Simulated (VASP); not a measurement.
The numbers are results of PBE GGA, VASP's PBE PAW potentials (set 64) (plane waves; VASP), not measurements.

VASP ran on this input.

**POSCAR**
```
GaNi3
1
    3.5365400000     0.0000000000     0.0000000000
    0.0000000000     3.5365400000     0.0000000000
    0.0000000000     0.0000000000     3.5365400000
Ga Ni
1 3
Direct
  0.0000000000   0.0000000000   0.0000000000
  0.5000000000   0.0000000000   0.5000000000
  0.0000000000   0.5000000000   0.5000000000
  0.5000000000   0.5000000000   0.0000000000
```

File KPOINTS:
```
Automatic mesh
0
Gamma
7 7 7
0 0 0
```

INCAR:
```
# general
SYSTEM   =  GaNi3
PREC     =  Accurate
ENCUT    =  400
LREAL    =  .False.   # projection in real space or not
LASPH    =  .True.   # aspherical one-centre terms

# electronic loop
EDIFF    =  1E-6
NELM     =  100   # most electronic steps
ALGO     =  Normal
LMAXMIX  =  4   # l cut-off of mixed one-centre charges

# smearing
ISMEAR   =  1
SIGMA    =  0.1

# functional
GGA      =  PE   # PBE

# spin
ISPIN    =  2   # spin-polarised

# ions
ISIF     =  2   # forces and stress, cell fixed

# output
LWAVE    =  .False.
LCHARG   =  .False.
LORBIT   =  10
```

POTCAR, in this order: Ga_d Ni (PBE.64 set). Program: vasp_std. The INCAR's line for the spin-polarised start is left out here.

The run wrote:

OUTCAR:
```
 ion  position               nearest neighbor table
   1  0.000  0.000  0.000-   2 2.50   3 2.50   4 2.50   2 2.50   3 2.50   3 2.50   4 2.50   3 2.50
                             2 2.50   4 2.50   2 2.50   4 2.50
   2  0.500  0.000  0.500-   1 2.50   3 2.50   4 2.50   1 2.50   4 2.50   3 2.50   4 2.50   4 2.50
                             1 2.50   3 2.50   1 2.50   3 2.50
   3  0.000  0.500  0.500-   1 2.50   2 2.50   4 2.50   1 2.50   4 2.50   1 2.50   2 2.50   1 2.50
                             2 2.50   4 2.50   4 2.50   2 2.50
   4  0.500  0.500  0.000-   1 2.50   2 2.50   3 2.50   2 2.50   3 2.50   1 2.50   2 2.50   2 2.50
                             1 2.50   3 2.50   3 2.50   1 2.50
  LATTYP: Found a simple cubic cell.
 ALAT       =     3.5365400000
 Subroutine PRICEL returns:
 Original cell was already a primitive cell.
 Subroutine GETGRP returns: Found 48 space group operations
The static configuration has the point symmetry O_h .
The dynamic configuration has the point symmetry O_h .
The overall configuration has the point symmetry O_h .
 Subroutine INISYM returns: Found 48 space group operations
 Subroutine IBZKPT returns following result:
 Found     20 irreducible k-points:

 Following reciprocal coordinates:
            Coordinates               Weight
  0.000000  0.000000  0.000000      1.000000
  0.142857  0.000000  0.000000      6.000000
...
```

File OSZICAR:
```
       N       E                     dE             d eps       ncg     rms          rms(c)
DAV:   1     0.248466216316E+03    0.24847E+03   -0.17420E+04  2248   0.240E+03
DAV:   2    -0.176612987615E+01   -0.25023E+03   -0.24452E+03  2082   0.431E+02
DAV:   3    -0.232900699408E+02   -0.21524E+02   -0.21137E+02  2130   0.139E+02
DAV:   4    -0.237027018437E+02   -0.41263E+00   -0.41122E+00  2354   0.213E+01
DAV:   5    -0.237154172719E+02   -0.12715E-01   -0.12712E-01  2724   0.318E+00    0.177E+01
DAV:   6    -0.236692374725E+02    0.46180E-01   -0.49606E+01  2250   0.947E+01    0.168E+01
DAV:   7    -0.204594288839E+02    0.32098E+01   -0.18138E+01  2168   0.566E+01    0.342E+00
DAV:   8    -0.204444173986E+02    0.15011E-01   -0.62465E-01  2322   0.704E+00    0.148E+00
DAV:   9    -0.204332860957E+02    0.11131E-01   -0.59603E-02  2684   0.314E+00    0.572E-01
DAV:  10    -0.204338833759E+02   -0.59728E-03   -0.70180E-03  2718   0.856E-01    0.104E-01
DAV:  11    -0.204340087421E+02   -0.12537E-03   -0.84222E-04  2318   0.377E-01    0.549E-02
DAV:  12    -0.204339918417E+02    0.16900E-04   -0.87932E-05  2920   0.108E-01    0.284E-02
DAV:  13    -0.204339896929E+02    0.21488E-05   -0.84994E-06  2410   0.293E-02    0.107E-02
DAV:  14    -0.204339906464E+02   -0.95356E-06   -0.10568E-06  1202   0.126E-02
   1 F= -.20433991E+02 E0= -.20433822E+02  d E =-.505325E-03  mag=     0.8155
```

OUTCAR:
```
------------------------ aborting loop because EDIFF is reached ----------------------------------------
  FORCE on cell =-STRESS in cart. coord.  units (eV):
  Direction    XX          YY          ZZ          XY          YZ          ZX
  --------------------------------------------------------------------------------------
  Total        2.0910650      2.0910650      2.0910650     -0.0000000     -0.0000000      0.0000000
  in kB       75.7429820     75.7429820     75.7429820     -0.0000000     -0.0000000      0.0000000
  external PRESSURE =      75.7429820 kB  Pullay stress =       0.0000000 kB
  volume of cell :       44.23
      direct lattice vectors                 reciprocal lattice vectors
     3.536540000  0.000000000  0.000000000     0.282762248  0.000000000  0.000000000
     0.000000000  3.536540000  0.000000000     0.000000000  0.282762248  0.000000000
     0.000000000  0.000000000  3.536540000     0.000000000  0.000000000  0.282762248
 POSITION                                       TOTAL-FORCE (eV/Angst)
 -----------------------------------------------------------------------------------
      0.00000      0.00000      0.00000         0.000000      0.000000      0.000000
      1.76827      0.00000      1.76827         0.000000      0.000000      0.000000
      0.00000      1.76827      1.76827         0.000000      0.000000      0.000000
      1.76827      1.76827      0.00000         0.000000      0.000000      0.000000
 -----------------------------------------------------------------------------------
    total drift:                                0.000000     -0.000000     -0.000000
  FREE ENERGIE OF THE ION-ELECTRON SYSTEM (eV)
  ---------------------------------------------------
  free  energy   TOTEN  =       -20.4339906464 eV

  energy  without entropy=      -20.4334853217  energy(sigma->0) =      -20.43382220

 total charge

# of ion       s       p       d       tot
------------------------------------------
    1        0.878   0.885  10.059  11.822
    2        0.483   0.522   8.393   9.398
    3        0.483   0.522   8.393   9.398
    4        0.483   0.522   8.393   9.398
--------------------------------------------------
tot          2.326   2.451  35.239  40.017

 magnetization (x)

# of ion       s       p       d       tot
------------------------------------------
    1       -0.000  -0.017  -0.005  -0.022
    2       -0.004  -0.011   0.303   0.288
    3       -0.004  -0.011   0.303   0.288
    4       -0.004  -0.011   0.303   0.288
--------------------------------------------------
tot         -0.012  -0.050   0.904   0.842
```
(Selected blocks of OUTCAR.)

The run has a spin-polarised start.

The structure comes from a computed database's GaNi3 entry (Pm-3m); how it stands against other phases isn't given here. The cell was not relaxed at this level.
